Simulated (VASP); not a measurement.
# LuTeBr in VASP: a series of runs

One slab, LuTeBr, is run at these levels: PBE+D3(BJ); tasks: single point.

Program: VASP 6.6.1. These are calculated values, not measurements. Logs are shortened: lines on timing, memory, paths and dates and some standing lists are left out, and cuts for length are marked.

## (1) The slab as given

The cell holds a slab with vacuum, 3 atoms: a = 4.134 Å, b = 4.134 Å, c = 32.000 Å, α = 90.00°, β = 90.00°, γ = 120.00°.

The cell was built by a generator and needn't be a form met in nature.

## (2) Single point, PBE+D3(BJ)

Input file INCAR:

```
ALGO = Fast
DIPOL = 0.5 0.5 0.500
EDIFF = 1E-6
ENCUT = 520
GGA = PE
IDIPOL = 3
ISIF = 2
ISMEAR = 0
IVDW = 12
LASPH = T
LCHARG = T
LDIPOL = T
LELF = T
LREAL = F
LVACPOTAV = T
LVHAR = T
LWAVE = F
NBANDS = 26
NELM = 60
PREC = Accurate
SIGMA = 0.02
```

Input file KPOINTS:

```
k-points
0
Gamma
  9 9 1
```

Input file POSCAR:

```
LuTeBr
1.0
    4.1336403681      0.0000000000      0.0000000000
   -2.0668201841      3.5798375689      0.0000000000
    0.0000000000      0.0000000000     32.0000000000
Lu Te Br
1 1 1
Direct
    0.0000000000      0.0000000000      0.5007930117
    0.3333333333      0.6666666667      0.5525543531
    0.6666666667      0.3333333333      0.4466526352
```

Potentials or basis: VASP PAW PBE potentials, release 64 (Lu, Te, Br).

The run is started by

```console
> cat potpaw_PBE.64/Lu/POTCAR potpaw_PBE.64/Te/POTCAR potpaw_PBE.64/Br/POTCAR > POTCAR
> mpirun -np 1 vasp_std > vasp.out
```

OUTCAR:

```text
EDIFF = 1E-6
   ENCUT = 520
   GGA = PE
   ISIF = 2
   ISMEAR = 0
   IVDW = 12
   LASPH = T
   LREAL = F
   NELM = 60
   PREC = Accurate
 IVDW          = 12

 ion  position               nearest neighbor table
   1  0.000  0.000  0.501-   2 2.91   2 2.91   2 2.91   3 2.95   3 2.95   3 2.95
   2  0.333  0.667  0.553-   1 2.91   1 2.91   1 2.91
   3  0.667  0.333  0.447-   1 2.95   1 2.95   1 2.95

  LATTYP: Found a hexagonal cell.
 ALAT       =     4.1336403681
 C/A-ratio  =     7.7413604355

  Lattice vectors:

 A1 = (   4.1336403681,   0.0000000000,   0.0000000000)
 A2 = (  -2.0668201841,   3.5798375689,   0.0000000000)
 A3 = (   0.0000000000,   0.0000000000,  32.0000000000)

Analysis of symmetry for initial positions (statically):
=====================================================================
 Subroutine PRICEL returns:
 Original cell was already a primitive cell.

 Routine SETGRP: Setting up the symmetry group for a
 hexagonal supercell.

 Subroutine GETGRP returns: Found  6 space group operations
 (whereof  6 operations were pure point group operations)
 out of a pool of 24 trial point group operations.

The static configuration has the point symmetry C_3v.

Analysis of symmetry for dynamics (positions and initial velocities):
=====================================================================
 Subroutine PRICEL returns:
 Original cell was already a primitive cell.

 Routine SETGRP: Setting up the symmetry group for a
 hexagonal supercell.

 Subroutine GETGRP returns: Found  6 space group operations
 (whereof  6 operations were pure point group operations)
 out of a pool of 24 trial point group operations.

The dynamic configuration has the point symmetry C_3v.

 Subroutine INISYM returns: Found  6 space group operations
 (whereof  6 operations are pure point group operations),
 and found     1 'primitive' translations

----------------------------------------------------------------------------------------

                                     Primitive cell

  volume of cell :     473.5284

  direct lattice vectors                    reciprocal lattice vectors
     4.133640368  0.000000000  0.000000000     0.241917514  0.139671142  0.000000000
    -2.066820184  3.579837569  0.000000000     0.000000000  0.279342283  0.000000000
     0.000000000  0.000000000 32.000000000     0.000000000  0.000000000  0.031250000

[... 68 lines left out ...]
   LSORBIT =      F    spin-orbit coupling
   LASPH  =      T    aspherical Exc in radial PAW
   ENCUT  =  520.0 eV  38.22 Ry    6.18 a.u.   7.69  7.69 59.50*2*pi/ulx,y,z
   NELM   =     60;   NELMIN=  2; NELMDL= -5     # of ELM steps
   EDIFF  = 0.1E-05   stopping-criterion for ELM
   LREAL  =      F    real-space projection
[... 7 lines left out ...]
   TEBEG  =    0.0;   TEEND  =   0.0 temperature during run
   PSTRESS=    0.0 pullay stress
   NELECT =      38.0000    total number of electrons
   NUPDOWN=      -1.0000    fix difference up-down
   EMIN   =  10.00;   EMAX   =-10.00  energy-range for DOS
   EFERMI =   0.00;   METHOD = LEGACY
   ISMEAR =     0;   SIGMA  =   0.02  broadening in eV -4-tet -1-fermi 0-gaus
   EFERMI_NEDOS =   21; number of points for ismear=-14 and -15
   IALGO  =     68    algorithm
   IMIX   =      4    mixing-type and parameters
     AMIX     =   0.40;   BMIX     =  1.00
     AMIX_MAG =   1.60;   BMIX_MAG =  1.00
  volume/ion in A,a.u.               =     157.84      1065.18
  Fermi-wavevector in a.u.,A,eV,Ry     =   0.706134  1.334401  6.784216  0.498626
  Thomas-Fermi vector in A             =   1.791833
   LORBIT       =      0    0 simple, 1 ext, 2 COOP (PROOUT), +10 PAW based schemes
   GGA     = PE    functional components
   LHFCALC =     F    Hartree Fock is set to
   AEXX    =    0.0000 exact exchange contribution
   IVDW    =    12    specifies the selected vdW correction
   LEPSILON=     F    determine dielectric tensor
   LRPA    =     F    only Hartree local field effects (RPA)
 non-spin polarized calculation
 RMM-DIIS sequential band-by-band and
 Gauss-broadening in eV      SIGMA  =   0.02
  energy-cutoff  :      520.00
  volume of cell :      473.53
 maximum number of plane-waves:     12857
 NGX is ok and might be reduce to    32
   NGX = 15   NGY = 15   NGZ =119

 dipolmoment           0.000000      0.000000     -0.000021 electrons x Angstroem

 number of electron      37.9999989 magnetization

 dipolmoment           0.000000      0.000000      0.075244 electrons x Angstroem

 Free energy of the ion-electron system (eV)
  ---------------------------------------------------
  ext. energy  EPLUGINS =         0.00000000
  ---------------------------------------------------
  free energy    TOTEN  =       -13.68787871 eV

  energy without entropy =      -13.68787871  energy(sigma->0) =      -13.68787871

 E-fermi :  -3.5716     XC(G=0):  -2.1479

 val. band max:       -3.7421372360   @ k =   0.0000   0.0000   0.0000
 cond. band min:      -1.9914393770   @ k =   0.4444  -0.0000   0.0000
 fundamental gap:      1.7506978590
 Fermi energy:        -3.5715868499

 k-point     1 :       0.0000    0.0000    0.0000
  band No.  band energies     occupation
      1     -59.8875      2.00000
      2     -30.6089      2.00000
      3     -30.5172      2.00000
      4     -30.5172      2.00000
      5     -19.2592      2.00000
      6     -13.8393      2.00000
[... 337 lines left out ...]
     25       1.7835      0.00000
     26       2.9823      0.00000

------------------------ aborting loop because EDIFF is reached ----------------------------------------

 Edisp (eV)   -0.68505

 E8    (eV) :    -0.3381

  FORCE on cell =-STRESS in cart. coord.  units (eV):
  Direction    XX          YY          ZZ          XY          YZ          ZX
  --------------------------------------------------------------------------------------
  -------------------------------------------------------------------------------------
  Total       0.07967     0.07967     0.07418    -0.00000     0.00000    -0.00000
  in kB       0.26958     0.26958     0.25097    -0.00000     0.00000    -0.00000
  external pressure =        0.26 kB  Pullay stress =        0.00 kB

 VOLUME and BASIS-vectors are now :
 -----------------------------------------------------------------------------
  energy-cutoff  :      520.00
  volume of cell :      473.53
      direct lattice vectors                 reciprocal lattice vectors
     4.133640368  0.000000000  0.000000000     0.241917514  0.139671142  0.000000000
    -2.066820184  3.579837569  0.000000000     0.000000000  0.279342283  0.000000000
     0.000000000  0.000000000 32.000000000     0.000000000  0.000000000  0.031250000

 POSITION                                       TOTAL-FORCE (eV/Angst)
 -----------------------------------------------------------------------------------
      0.00000      0.00000     16.02538         0.000000     -0.000000     -0.024135
     -0.00000      2.38656     17.68174        -0.000000     -0.000000      0.038905
      2.06682      1.19328     14.29288        -0.000000      0.000000     -0.014770
 -----------------------------------------------------------------------------------
    total drift:                               -0.000000     -0.000000      0.003673

  FREE ENERGIE OF THE ION-ELECTRON SYSTEM (eV)
  ---------------------------------------------------
  free  energy   TOTEN  =       -14.3729293463 eV

  energy  without entropy=      -14.3729293463  energy(sigma->0) =      -14.37292935

 vacuum level on the upper side and lower side of the slab         2.090         1.170
```

OSZICAR:

```text
N       E                     dE             d eps       ncg     rms          rms(c)
DAV:   1     0.273915826152E+03    0.27392E+03   -0.14374E+04   868   0.187E+03
DAV:   2     0.269345075592E+02   -0.24698E+03   -0.23789E+03   796   0.461E+02
DAV:   3    -0.100378865214E+02   -0.36972E+02   -0.36810E+02   812   0.104E+02
[... 22 lines left out ...]
RMM:  26    -0.136878740865E+02   -0.15005E-05   -0.11485E-05   633   0.117E-02    0.439E-03
RMM:  27    -0.136878756631E+02   -0.15766E-05   -0.90854E-06   662   0.108E-02    0.339E-03
RMM:  28    -0.136878769175E+02   -0.12544E-05   -0.67839E-06   653   0.959E-03    0.239E-03
RMM:  29    -0.136878781939E+02   -0.12764E-05   -0.57478E-06   649   0.925E-03    0.635E-04
RMM:  30    -0.136878787060E+02   -0.51206E-06   -0.41768E-06   601   0.758E-03
   1 F= -.14372929E+02 E0= -.14372929E+02  d E =-.730125E-35
```

It took 5.2 min on 1 thread of Intel Xeon 6975P-C (Granite Rapids), shared host; peak memory 0.63 GiB.

What came out:

```
Free energy                            : -14.3729 eV
Largest force                          : 0.039 eV/Å
Band gap on the k mesh                 : 1.75 eV, indirect (least direct gap 2.28 eV)
Dispersion energy per atom             : -0.228 eV
Ionisation potential of the upper face : 5.83 eV
```

Forces in eV/Å, atoms in the order of the input:
```
Lu   0.000  0.000 -0.024
Te   0.000  0.000  0.039
Br   0.000  0.000 -0.015
```

Levels at points of the mesh, in eV from the valence-band top:
| k point | band 15 | band 16 | band 17 | band 18 | band 19 | band 20 | band 21 | band 22 | band 23 | band 24 |
| --- | --- | --- | --- | --- | --- | --- | --- | --- | --- | --- |
| (0.00, 0.00, 0.00) | -3.16 | -3.16 | -1.39 | 0.00 | 0.00 | 2.50 | 2.75 | 2.75 | 3.45 | 4.74 |

Caveat: spin-orbit coupling is left out, which moves the levels of the heavy elements.

## (3) Single point, PBE+D3(BJ)

Input file INCAR:

```
SYSTEM = LuTeBr
PREC = Accurate
ENCUT = 520
EDIFF = 1E-6
ISMEAR = 0
SIGMA = 0.02
LREAL = .False.
LASPH = .True.
NELM = 80
ALGO = Fast
ISIF = 2
LWAVE = .False.
LCHARG = .True.
LDIPOL = .True.
IDIPOL = 3
DIPOL = 0.5 0.5 0.500
GGA = PE
IVDW = 12
LELF = .True.
LVHAR = .True.
LVACPOTAV = .True.
NBANDS = 26
```

Input file KPOINTS:

```
Automatic mesh
0
Gamma
  9 9 1
  0 0 0
```

Input file POSCAR:

```
LuTeBr
1.0
    4.1314151582      0.0000000000      0.0000000000
   -2.0657075791      3.5779104806      0.0000000000
    0.0000000000      0.0000000000     32.0000000000
Lu Te Br
1 1 1
Direct
    0.0000000000      0.0000000000      0.5008373319
    0.3333333333      0.6666666667      0.5527259146
    0.6666666667      0.3333333333      0.4464367535
```

Potentials or basis: VASP PAW PBE potentials, release 64 (Lu, Te, Br).

The run is started by

```console
> cat potpaw_PBE.64/Lu/POTCAR potpaw_PBE.64/Te/POTCAR potpaw_PBE.64/Br/POTCAR > POTCAR
> mpirun -np 1 vasp_std > vasp.out
```

Wall time 5.1 min (1 thread of Intel Xeon 6975P-C (Granite Rapids), shared host); peak memory 0.66 GiB.

It converged, with:

```yaml
Free_energy: -14.3729 eV
Largest_force: 0.033 eV/Å
Band_gap_on_the_k_mesh: 1.74 eV, indirect (least direct gap 2.28 eV)
Dispersion_energy_per_atom: -0.228 eV
Ionisation_potential_of_the_upper_face: 5.82 eV
```

Forces in eV/Å, atoms in the order of the input:
```
Lu   0.000  0.000 -0.033
Te   0.000  0.000  0.013
Br   0.000  0.000  0.020
```

Levels at points of the mesh, in eV from the valence-band top:
```csv
k point,band 15,band 16,band 17,band 18,band 19,band 20,band 21,band 22,band 23,band 24
"(0.00, 0.00, 0.00)",-3.14,-3.14,-1.40,0.00,0.00,2.50,2.75,2.75,3.43,4.75
```

Caveat: spin-orbit coupling is left out, which moves the levels of the heavy elements. PBE gaps usually lie below the measured ones, often by a third to a half.
